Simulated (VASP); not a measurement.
A cell of Be$_{2}$C (antifluorite) near equilibrium:

```yaml
crystal:
  lattice:
    - [0.00000, 2.16453, 2.16453]
    - [2.16453, 0.00000, 2.16453]
    - [2.16453, 2.16453, 0.00000]
  atoms:
    - { symbol: Be, position: [0.25000, 0.25000, 0.25000] }
    - { symbol: Be, position: [0.75000, 0.75000, 0.75000] }
    - { symbol: C, position: [0.00000, 0.00000, 0.00000] }
```

Computed with PBE GGA, VASP's PBE PAW potentials (set 64) (plane waves; VASP).

```tsv
run	ΔE (meV/atom)	σxx	σyy	σzz	largest shear component, with its sign (GPa)	gap (eV)
as it is	0.0	0.17	0.17	0.17	0.00	1.16
after one change	1.7	0.22	0.30	0.30	4.10	1.10
```
Stress is in GPa, positive when the cell is compressed; gaps are those on the k-mesh, and 0.00 means metallic.

Q: Which change was made?
A. isotropic strain of -4.0 %
B. shear strain γ_yz = +1.0 %
C. shear strain γ_yz = -2.0 % with the ions relaxed

A: C, shear strain γ_yz = -2.0 % with the ions relaxed

The compound is Be2C in the antifluorite structure.
